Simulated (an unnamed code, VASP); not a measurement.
# TaC (TaC strained to the junction's net) in two plane-wave programs

One calculation is typed for both programs; each brings its own data sets. How far apart do they land? The cell is generated by rule, not measured, and may not be a known phase. The structure shown is the end of the unnamed-code relaxation below.

Method: plane waves, with VASP 6.6.1 beside it; PBE, in the unnamed code.

### 1. Set-up

Symmetry: R-3m, No. 166, trigonal system. Conventional cell: a = 3.200 Å, b = 3.200 Å, c = 7.692 Å, α = 90.00°, β = 90.00°, γ = 120.00°. Nearest to Ta lie 6 C at 2.25 Å. Nearest to C lie 6 Ta at 2.25 Å. Farther neighbours are not listed.

### 2. The unnamed code: relaxation, PBE

The unnamed code runs on its default PAW (the set named soft_2) files.

This run makes the geometry at which the two programs are then compared.

input.yaml

```yaml
crystal:
  lattice:
    - [3.2, 0.0, 0.0]
    - [-1.6, 2.7712812921, 0.0]
    - [0.0, 0.0, 7.7044419266]
  atoms:
    - { symbol: Ta, position: [0.0, 0.0, 0.0] }
    - { symbol: C, position: [0.3333333333, 0.6666666667, 0.1666666667] }
    - { symbol: Ta, position: [0.6666666667, 0.3333333333, 0.3333333333] }
    - { symbol: C, position: [0.0, 0.0, 0.5] }
    - { symbol: Ta, position: [0.3333333333, 0.6666666667, 0.6666666667] }
    - { symbol: C, position: [0.6666666667, 0.3333333333, 0.8333333333] }
kpoints:
  mp_grid: { grid: [12, 12, 4] }
scf:
  occupations: { method: fermi_dirac, width: 0.1 }
  max_iter: 150
hamiltonian:
  xc: pbe
relax:
  f_tol: 0.01
  max_steps: 40
  cell: { fix: [a, b, angles] }
```

Command:

```bash
> dft run input.yaml --threads 4 --pin off --max-ram 12288MiB --backend cpu --events-out ev --progress --plain --runs-dir out
```

Numbers of over 12 decimals in the logs are rounded to 6 here.

Output:

```text
Engine: dft, aarch64-unknown-linux-gnu
Pseudopotentials: kind: paw
Pseudopotential: Ta, paw, valence charge 13, recommended cutoff 420 eV (normal), Ta.paw
Pseudopotential: C, paw, valence charge 4, recommended cutoff 420 eV (normal), C.paw
Functional definition: PBE
  parameter kappa = 0.804
  parameter beta = 0.066725
  exchange = pbe_x(kappa = kappa, mu = beta*pi^2/3)
  correlation = pbe_c(beta = beta)
Crystal: 6 atoms, lattice volume = 68.324 Å³
Basis set: ecut = 420 eV, 1345 PW (Γ), exchange–correlation on 48×48×108 points (8 copies of the dense FFT grid, shifted against one another)
Bands: 32, of which v1, the nominal top of the filled ones, is band 26 counted from 1 (25 counted from 0)
Symmetry: 36 space group operations
Space group: R-3m (ITA 166), of the structure as read, at distance tolerance 4.1e-5 Å
k-points: 69 of 576
Non-local potential: Ta, projectors of the file, l = 0: 3, l = 1: 2, l = 2: 2, l = 3: 1
Non-local potential: C, projectors of the file, l = 0: 2, l = 1: 2, l = 2: 1
PAW form: soft (Blöchl's): semilocal exchange-correlation on the pseudo side does not see the compensation charge
PAW one-centre angular grid: Ta, 590 points (default); XC on 64 Gauss nodes
PAW one-centre angular grid: C, 110 points (default); XC on 64 Gauss nodes
Initial density: superposition of atomic densities (neutral atoms: chi_scale 0, normalization atom), corrected by the library's trained network
Initial wavefunctions: pseudopotential atomic-orbital guess
Functional: x = pbe(κ = 0.804, μ = 0.219515), c = pbe(β = 0.066725)
SCF iter   1: F=—  HF=-30553.162488 eV  |F-HF|=—  |Δ(HF+E_count)|=         —  Δρ=2.14e-3  dr2=2.95e-3  ethr=1.77e-3  ⟨swp⟩=5.2  Hψ=9001  notcnv=0
preconditioner: auto → Kerker (q_TF=auto, 2.599 Å⁻¹)  [metal: Δε(μ)=0.023 eV  Ē_g=8.210 eV  σ=0.100 eV  W_gap=0.06  n_scr=24 (ndim 8)  ℏωp=23.3 eV  f_vac=0.000  D(μ)=1.74/eV (n_scr^D=4)]
SCF iter   2: F=—  HF=-30553.161842 eV  |F-HF|=—  |Δ(HF+E_count)|=   6.46e-4  Δρ=1.02e-3  dr2=3.87e-4  ethr=5.79e-6  ⟨swp⟩=2.0  Hψ=4354  notcnv=0
SCF iter   3: F=—  HF=-30553.162054 eV  |F-HF|=—  |Δ(HF+E_count)|=   2.12e-4  Δρ=3.59e-4  dr2=3.91e-5  ethr=7.59e-7  ⟨swp⟩=2.0  Hψ=3085  notcnv=0
SCF iter   4: F=—  HF=-30553.162125 eV  |F-HF|=—  |Δ(HF+E_count)|=   7.10e-5  Δρ=5.61e-5  dr2=2.07e-6  ethr=7.66e-8  ⟨swp⟩=2.1  Hψ=2939  notcnv=0
iter 5 did not close the SCF: its close was put off for the readings that it lacked (scf_convergence_deferred on its scf_iter line)
SCF iter   5: F=-30553.162125 eV  HF=-30553.162125 eV  |F-HF|=3.00e-8  |Δ(HF+E_count)|=   2.16e-7  Δρ=1.56e-5  dr2=9.60e-8  ethr=4.06e-9  ⟨swp⟩=2.0  Hψ=3097  notcnv=0
SCF iter   6: F=-30553.162125 eV  HF=-30553.162125 eV  |F-HF|=4.07e-9  |Δ(HF+E_count)|=   4.79e-9  Δρ=4.13e-6  dr2=7.40e-9  ethr=1.88e-10  ⟨swp⟩=2.4  Hψ=6910  notcnv=0
SCF 1 converged in 6 iterations: F = -30553.162125 eV  dr2 = 7.40e-9
  greatest PAW one-centre occupation: 0.999 electrons in one spin orbital (limit 2), on the Ta atom at site 4 (counted from 0), in its partial waves of l = 0
relax step   1: F+E_penalty+E_count = -30553.16212521 eV  Δ(F+E_penalty+E_count) = +0.000e0 eV  max|allowed force component| = 2.982e-26 eV/Å  Δτ_max = 0.0000 Å  P = -4.958 GPa  Ω = 68.324 Å³  fix = [a, b, alpha, beta, gamma]  reactions: a -6.978, b -6.978 GPa  (6 SCF iters, dr2 threshold 1.00e-7 eV, accepted)
[...]
relax step   2: F+E_penalty+E_count = -30553.16240577 eV  Δ(F+E_penalty+E_count) = -2.806e-4 eV  max|allowed force component| = 3.996e-26 eV/Å  Δτ_max = 0.0000 Å  P = -3.807 GPa  Ω = 68.070 Å³  energy of the carried Pulay correction = +4.557e-4 eV  fix = [a, b, alpha, beta, gamma]  (4 SCF iters, dr2 threshold 6.00e-7 eV, rejected (line search))
[...]
relax step   3: F+E_penalty+E_count = -30553.16265223 eV  Δ(F+E_penalty+E_count) = -5.270e-4 eV  max|allowed force component| = 4.570e-27 eV/Å  Δτ_max = 0.0000 Å  P = -4.449 GPa  Ω = 68.211 Å³  energy of the carried Pulay correction = +2.026e-4 eV  fix = [a, b, alpha, beta, gamma]  reactions: a -6.671, b -6.671 GPa  (6 SCF iters, accepted)
[...]
relax step   4: F+E_penalty+E_count = -30553.16240273 eV  Δ(F+E_penalty+E_count) = +2.495e-4 eV  max|allowed force component| = 3.507e-27 eV/Å  Δτ_max = 0.0000 Å  P = -4.452 GPa  Ω = 68.211 Å³  fix = [a, b, alpha, beta, gamma]  reactions: a -6.673, b -6.673 GPa  stress off target by 1.18e-2 GPa on what of the cell is left free  SCF on the basis re-selected at this cell (its energy is not comparable with the rows above)  (4 SCF iters)
basis re-selected at this cell: Δ(F+E_penalty+E_count) = +2.495e-4 eV, ΔP = -0.004 GPa vs the last step (what re-selecting the basis moved, of the pressure what is left beyond the Pulay correction that the steps carried, after the strain that the cell walked since its last selection, with what the two solves' SCF thresholds leave and, on support functions, any second-order correction that the steps lacked; it is no m [...]
SCF converged after 4 iterations
Free energy (F): -30553.162403 eV
Harris-Foulkes:  -30553.162403 eV  (|F-HF|=2.91e-11)
Internal energy: -30553.103666 eV  (E = F + TS)
E sigma→0 (E₀):  -30553.133034 eV
Entropy (-TS):   -0.058737 eV (-9.790 meV/atom)
Fermi energy:    19.422794 eV
--- Per-component energies (eV) ---
  E_band       = -221.989651
  E_kinetic    = 1365.279284
  E_local      = -1709.496729  (includes V_loc(G=0)·N_el)
  E_nonlocal   = 121.739290
  E_hartree    = 577.230416
  E_xc         = -802.629350
  E_vxc        = -795.027561  (∫ρ·V_xc dr)
  E_paw        = -25487.003583  (= ΣΔE_a)
  E_vpaw       = -358.945162  (= ΣTr[D̂ρ^β])
  E_aug_tail   = 0.000467  (compensation charges beyond the density's cutoff)
  E_ewald      = -4618.223461
  E_smearing   = -0.058737  (= −TS)
  E_closure    = 0.000000  (closes the sum)
  Σ components = -30553.162403   (vs F -30553.162403, Δ=0.00e0)
--- Forces (eV/Å), atoms counted from 1 ---
  atom   1  Ta     0.00000000     0.00000000     0.00000000
  atom   2  C     -0.00000000     0.00000000     0.00000000
  atom   3  Ta    -0.00000000     0.00000000    -0.00000000
  atom   4  C      0.00000000     0.00000000     0.00000000
  atom   5  Ta    -0.00000000     0.00000000     0.00000000
  atom   6  C     -0.00000000    -0.00000000     0.00000000
  max |Σ_I F_I| component: 4.84e-27 eV/Å
--- Stress (GPa, compression-positive) ---
       -6.672620      -0.000000       0.000000
        0.000000      -6.672620      -0.000000
        0.000000      -0.000000      -0.011800
  P = ⅓ Tr σ = -4.4523 GPa (-44.523 kbar)
--- Relaxed structure (3 steps of the walk, 2 accepted, 1 SCFs on fresh bases) ---
  F+E_penalty+E_count = -30553.16240273 eV   max|allowed force component| = 3.507e-27 eV/Å   (the final SCF, on the basis selected at the relaxed cell)
  cell:  # Å, volume = 68.2110 Å³
    - [3.200000, 0, 0]
    - [-1.600000, 2.771281, 0]
    - [0, 0, 7.691726]
  atoms:
    - { symbol: Ta, position: [0, 0, 0] }
    - { symbol: C, position: [0.333333, 0.666667, 0.166667] }
    - { symbol: Ta, position: [0.666667, 0.333333, 0.333333] }
    - { symbol: C, position: [0, 0, 0.5] }
    - { symbol: Ta, position: [0.333333, 0.666667, 0.666667] }
    - { symbol: C, position: [0.666667, 0.333333, 0.833333] }
```

It took 6.7 s on 4 threads of Arm Neoverse V1, shared host; peak memory 0.45 GiB.

### 3. VASP: single point, PBE

The same cell, functional, mesh and smearing now go to VASP, with its own data sets.

Lines of VASP's logs that name or quote its potential files are left out.

INCAR

```
SYSTEM = TaC
PREC = Accurate
ENCUT = 600
EDIFF = 1E-06
NELM = 120
ISMEAR = -1
SIGMA = 0.1
LREAL = .FALSE.
ALGO = Normal
GGA = PE
NBANDS = 28
LASPH = .TRUE.
LORBIT = 11
LWAVE = .FALSE.
LCHARG = .FALSE.
ISIF = 2
GGA_COMPAT = .FALSE.
KPAR = 2
```

POSCAR

```
TaC
1.0
    3.2000000000      0.0000000000      0.0000000000
   -1.6000000000      2.7712812921      0.0000000000
    0.0000000000      0.0000000000      7.6917255503
Ta C
3 3
Direct
    0.0000000000      0.0000000000      0.0000000000
    0.6666666667      0.3333333333      0.3333333333
    0.3333333333      0.6666666667      0.6666666667
    0.3333333333      0.6666666667      0.1666666667
    0.0000000000      0.0000000000      0.5000000000
    0.6666666667      0.3333333333      0.8333333333
```

KPOINTS

```
Automatic mesh
0
Gamma
12 12 4
0 0 0
```

PAW data sets: Ta_pv and C (PBE family, release 64).

Command:

```bash
> mpirun -np 2 vasp_std
```

Output:

```text
[banner, memory and clock lines left out]
running    2 mpi-ranks, on    1 nodes
 distrk:  each k-point on    1 cores,    2 groups
 distr:  one band on    1 cores,    1 groups

 POSCAR found type information on POSCAR TaC
 POSCAR found :  2 types and       6 ions
 LDA part: xc-table for (Slater+PW92), standard interpolation
 POSCAR, INCAR and KPOINTS ok, starting setup
 FFT: planning ... GRIDC
 FFT: planning ... GRID_SOFT
 FFT: planning ... GRID
 WAVECAR not read
 entering main loop
       N       E                     dE             d eps       ncg     rms          rms(c)
DAV:   1     0.410446389637E+03    0.41045E+03   -0.26515E+04  3864   0.183E+03
DAV:   2    -0.535373542228E+02   -0.46398E+03   -0.45389E+03  4456   0.487E+02
DAV:   3    -0.765865816211E+02   -0.23049E+02   -0.22544E+02  4836   0.949E+01
DAV:   4    -0.770826854603E+02   -0.49610E+00   -0.48839E+00  4972   0.127E+01
DAV:   5    -0.770908437508E+02   -0.81583E-02   -0.81176E-02  4972   0.143E+00    0.403E+01
DAV:   6    -0.668189983776E+02    0.10272E+02   -0.61014E+01  4584   0.377E+01    0.161E+01
DAV:   7    -0.666664201808E+02    0.15258E+00   -0.18713E+00  4568   0.751E+00    0.772E+00
DAV:   8    -0.666249335841E+02    0.41487E-01   -0.15273E-01  4624   0.240E+00    0.616E-01
DAV:   9    -0.666212443347E+02    0.36892E-02   -0.47833E-02  5428   0.883E-01    0.252E-01
DAV:  10    -0.666204854539E+02    0.75888E-03   -0.10827E-02  4840   0.598E-01    0.919E-02
DAV:  11    -0.666203686787E+02    0.11678E-03   -0.39650E-04  4988   0.127E-01    0.351E-02
DAV:  12    -0.666203450025E+02    0.23676E-04   -0.21324E-04  4980   0.774E-02    0.138E-02
DAV:  13    -0.666203434442E+02    0.15582E-05   -0.79368E-06  4404   0.175E-02    0.338E-03
DAV:  14    -0.666203433712E+02    0.72985E-07   -0.25131E-07  2672   0.401E-03
   1 F= -.66620343E+02 E0= -.66590970E+02  d E =-.587468E-01
```

OUTCAR, selected parts (step 3):

```text
ion  position               nearest neighbor table
   1  0.000  0.000  0.000-   4 2.25   6 2.25   4 2.25   6 2.25   6 2.25   4 2.25   2 3.16   3 3.16
                             3 3.16   2 3.16   3 3.16   2 3.16
   2  0.667  0.333  0.333-   4 2.25   4 2.25   5 2.25   4 2.25   5 2.25   5 2.25   1 3.16   1 3.16
                             1 3.16   3 3.16   3 3.16   3 3.16
   3  0.333  0.667  0.667-   6 2.25   6 2.25   5 2.25   6 2.25   5 2.25   5 2.25   1 3.16   1 3.16
                             1 3.16   2 3.16   2 3.16   2 3.16
   4  0.333  0.667  0.167-   2 2.25   2 2.25   1 2.25   2 2.25   1 2.25   1 2.25
   5  0.000  0.000  0.500-   2 2.25   3 2.25   3 2.25   2 2.25   2 2.25   3 2.25
   6  0.667  0.333  0.833-   3 2.25   3 2.25   1 2.25   3 2.25   1 2.25   1 2.25

  LATTYP: Found a hexagonal cell.
 ALAT       =     3.2000000000
 C/A-ratio  =     2.4036642345

 Subroutine GETGRP returns: Found 12 space group operations
 (whereof 12 operations were pure point group operations)

The static configuration has the point symmetry D_3d.

 Found     69 irreducible k-points:

   k-points           NKPTS =     69   k-points in BZ     NKDIM =     69   number of bands    NBANDS=     28

   dimension x,y,z NGX =    28 NGY =   28 NGZ =   64
   dimension x,y,z NGXF=    56 NGYF=   56 NGZF=  128

   ENCUT  =  600.0 eV  44.10 Ry    6.64 a.u.   6.39  6.39 15.36*2*pi/ulx,y,z

   NELECT =      45.0000    total number of electrons

 k-points in reciprocal lattice and weights: Automatic mesh
   0.00000000  0.00000000  0.00000000       0.002
   0.08333333 -0.00000000  0.00000000       0.010
   0.16666667 -0.00000000  0.00000000       0.010
   0.25000000 -0.00000000  0.00000000       0.010
   0.33333333  0.00000000  0.00000000       0.010
   0.41666667 -0.00000000  0.00000000       0.010
   0.50000000 -0.00000000  0.00000000       0.005
   0.08333333  0.08333333  0.00000000       0.010
   0.16666667  0.08333333  0.00000000       0.021
[...]
0.33333333  0.25000000  0.50000000       0.021
   0.33333333  0.33333333  0.50000000       0.003

 average (electrostatic) potential at core
       1 -35.6418       2 -35.6418       3 -35.6418       4 -46.9896       5 -46.9896
       6 -46.9896

 E-fermi :   8.1141

 k-point     1 :       0.0000    0.0000    0.0000
  band No.  band energies     occupation
    ...
     20       6.7352      2.00000
     21       7.0086      1.99997
     22       7.6043      1.98786
     23       7.6043      1.98786
     24       7.7474      1.95018
     25       8.7408      0.00379
     26       8.7408      0.00379
     27       9.4837      0.00000
     28       9.4838      0.00000

 k-point     2 :       0.0833   -0.0000    0.0000
  band No.  band energies     occupation
    ...
     20       6.2830      2.00000
     21       6.4019      2.00000
     22       7.1272      1.99990
     23       7.6539      1.98015
     24       8.1868      0.65170
     25       8.4790      0.05075
     26       9.0454      0.00018
     27       9.4388      0.00000
     28       9.4551      0.00000

 k-point     3 :       0.1667   -0.0000    0.0000
  band No.  band energies     occupation
    ...
     20       5.2530      2.00000
     21       5.4522      2.00000
     22       7.2799      1.99952
     23       7.5246      1.99451
     24       8.1144      0.99853
     25       8.8662      0.00108
     26       8.8986      0.00078
     27      10.0279      0.00000
     28      10.7221      0.00000

  Total       -2.6065530     -2.6065530      0.2204708      0.0000000     -0.0000000      0.0000000
  in kB      -61.2241515    -61.2241515      5.1785390      0.0000000     -0.0000000      0.0000000
  external PRESSURE =     -39.0899213 kB  Pullay stress =       0.0000000 kB

  energy-cutoff  :      600.00
  volume of cell :       68.21
      direct lattice vectors                 reciprocal lattice vectors
     3.200000000  0.000000000  0.000000000     0.312500000  0.180421959  0.000000000
    -1.600000000  2.771281292  0.000000000     0.000000000  0.360843918  0.000000000
     0.000000000  0.000000000  7.691725550     0.000000000  0.000000000  0.130009839

 POSITION                                       TOTAL-FORCE (eV/Angst)
 -----------------------------------------------------------------------------------
      0.00000      0.00000      0.00000         0.000000     -0.000000      0.000000
      1.60000      0.92376      2.56391        -0.000000     -0.000000     -0.000000
     -0.00000      1.84752      5.12782        -0.000000     -0.000000      0.000000
     -0.00000      1.84752      1.28195        -0.000000     -0.000000      0.000000
      0.00000      0.00000      3.84586         0.000000     -0.000000      0.000000
      1.60000      0.92376      6.40977        -0.000000      0.000000      0.000000
 -----------------------------------------------------------------------------------
    total drift:                               -0.000000      0.000000      0.000000

  FREE ENERGIE OF THE ION-ELECTRON SYSTEM (eV)
  ---------------------------------------------------
  free  energy   TOTEN  =       -66.6203433712 eV

  energy  without entropy=      -66.5615966193  energy(sigma->0) =      -66.59097000

 total charge
# of ion       s       p       d       tot
------------------------------------------
    1        0.295   6.257   2.347   8.898
    2        0.295   6.257   2.347   8.898
    3        0.295   6.257   2.347   8.898
    4        0.860   1.565   0.000   2.425
    5        0.860   1.565   0.000   2.425
    6        0.860   1.565   0.000   2.425
--------------------------------------------------
tot          3.464  23.466   7.040  33.970

[... 3 further parts left out ...]
```

This run has no spin polarisation. Its electron count is odd, so without a moment it is a metal by construction.

### 4. Differences

Known differences besides the potentials themselves: the data sets hold 51 valence electrons in the unnamed code (on its default PAW (the set named soft_2) files) and 45 in VASP; the cutoff is 420 eV in the unnamed code and 600 eV in VASP; the unnamed code's pressure holds a Pulay correction, VASP's none. Total energies have different zeros and are not compared.

The two programs side by side:

```csv
quantity,unnamed code,VASP,difference
pressure (GPa),-4.45,-3.91,-0.54
```

### 5. Outcome

```yaml
difference_in_pressure_single_point_pbe: -0.54 GPa
```

In words: The difference in pressure is -0.54 GPa (single point, PBE), within the 1 GPa picked in this series as the mark of a large difference. The data sets hold unlike numbers of valence electrons (51 in the unnamed code and 45 in VASP), so part of the differences may come from the potentials. Such differences can come from data sets, numerical settings and the points named under the comparisons, not from the functional's error against experiment.

[Lines on the potential files, build, host, timing and source positions are cut from VASP's logs without a mark.]

[Logs are printed without paths, hosts, clocks, repeated set-up lines and the standing remarks that a program may print on its own settings, such as how far it seeks lower states.]

[Hosts, paths, dates, database ids (printed as entryN), source tags and the programs' standing remarks are cut or masked in the printed files.]

[VASP runs that did not converge can be left out without a line of their own.]
